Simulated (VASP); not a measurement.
Level of theory: PBE GGA, VASP's PBE PAW potentials (set 64) (plane waves; VASP).

VASP ran on this input.

### INCAR
```
# general
SYSTEM  = PbI2
PREC    = Accurate
ENCUT   = 500
LREAL   = .FALSE.
LASPH   = .TRUE.

# electronic loop
EDIFF   = 1E-6
NELM    = 100
ALGO    = Normal
LMAXMIX = 4

# smearing
ISMEAR  = 0
SIGMA   = 0.05

# functional
GGA     = PE

# ions
IBRION  = 2
NSW     = 40
ISIF    = 3
EDIFFG  = -0.02

# output
LWAVE   = .FALSE.
LCHARG  = .FALSE.
```

**KPOINTS**
```
Automatic
0
Gamma
 6 6 3
0 0 0
```

### POSCAR
```
PbI2
1.0
  2.3392206348  -4.0516491602   0.0000000000
  2.3392206348   4.0516491602   0.0000000000
  0.0000000000   0.0000000000   7.6708364372
Pb I
1 2
Cartesian
  0.0000000000   0.0000000000   0.0000000000
  2.3392206348   1.3505524212   1.8597393434
  2.3392206348  -1.3505524212   5.8110970938
```

POTCAR, in this order: Pb_d I (PBE.64 set). Program: vasp_std.

Without a dispersion term in the relaxation, distances and binding between the weakly bound layers, chains or molecules are unreliable, and so is what depends on them.

Q: Estimate the energy per atom (σ→0).

A: 
| Item | Result |
|---|---|
| energy per atom (σ→0) | -277.3 kJ/mol of atoms |

**OSZICAR**
```
...
DAV:   7    -0.861766356349E+01    0.75899E-02   -0.21553E-01   744   0.238E+00    0.110E+00
DAV:   8    -0.862081262358E+01   -0.31491E-02   -0.27367E-02   634   0.157E+00    0.224E-01
DAV:   9    -0.862075013147E+01    0.62492E-04   -0.44723E-03   674   0.533E-01    0.953E-02
DAV:  10    -0.862090461262E+01   -0.15448E-03   -0.53455E-04   640   0.189E-01    0.334E-02
DAV:  11    -0.862093428038E+01   -0.29668E-04   -0.72982E-05   698   0.519E-02    0.142E-02
DAV:  12    -0.862093467742E+01   -0.39704E-06   -0.14581E-05   718   0.225E-02    0.538E-03
DAV:  13    -0.862093486431E+01   -0.18688E-06   -0.12849E-06   542   0.643E-03
   1 F= -.86209349E+01 E0= -.86209349E+01  d E =-.862093E+01
```

The compound is PbI2 in the 1T layered structure. It was relaxed first, which changed the volume by +16 %.
